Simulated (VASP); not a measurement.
Computed with PBE GGA, VASP's PBE PAW potentials (set 64) (plane waves; VASP).

A VASP calculation is set up with these files.

### INCAR
```
SYSTEM = BAs
PREC = Accurate
ENCUT = 520
EDIFF = 1E-6
NELM = 100
ALGO = Normal
LREAL = .FALSE.
LASPH = .TRUE.
ISMEAR = 0
SIGMA = 0.05
GGA = PE
LMAXMIX = 4
LWAVE = .FALSE.
LCHARG = .FALSE.
ISIF = 2
```

KPOINTS:
```
K-points
0
G
  8 8 8
0 0 0
```

**POSCAR**
```
BAs
1
    0.0000000000     2.4442340000     2.4407990000
    2.4505030000     0.0000000000     2.4407990000
    2.4505030000     2.4442340000     0.0000000000
B As
1 1
Direct
  0.0000000000   0.0000000000   0.0000000000
  0.2308840000   0.2691160000   0.2691160000
```

POTCAR, in this order: B As (PBE.64 set). Program: vasp_std.

Q: Predict the energy per atom (σ→0), pressure.

A: 
energy per atom (σ→0): -5.662 eV/atom
pressure: -5.00 GPa

### OSZICAR
```
...
DAV:   6    -0.113735086784E+02    0.46604E+00   -0.16204E+00  2432   0.633E+00    0.223E+00
DAV:   7    -0.113301564371E+02    0.43352E-01   -0.15108E-01  3528   0.241E+00    0.915E-01
DAV:   8    -0.113240950382E+02    0.60614E-02   -0.20871E-02  2536   0.998E-01    0.106E-01
DAV:   9    -0.113243978636E+02   -0.30283E-03   -0.65339E-04  3264   0.195E-01    0.581E-02
DAV:  10    -0.113245909881E+02   -0.19312E-03   -0.31187E-04  2880   0.129E-01    0.157E-02
DAV:  11    -0.113245973158E+02   -0.63277E-05   -0.13247E-05  3824   0.277E-02    0.118E-02
DAV:  12    -0.113245971761E+02    0.13976E-06   -0.25804E-06  2416   0.114E-02
   1 F= -.11324597E+02 E0= -.11324597E+02  d E =-.899052E-11
```

The compound is BAs in the zinc blende structure. The cell was not relaxed at this level, atoms are displaced from their ideal sites.
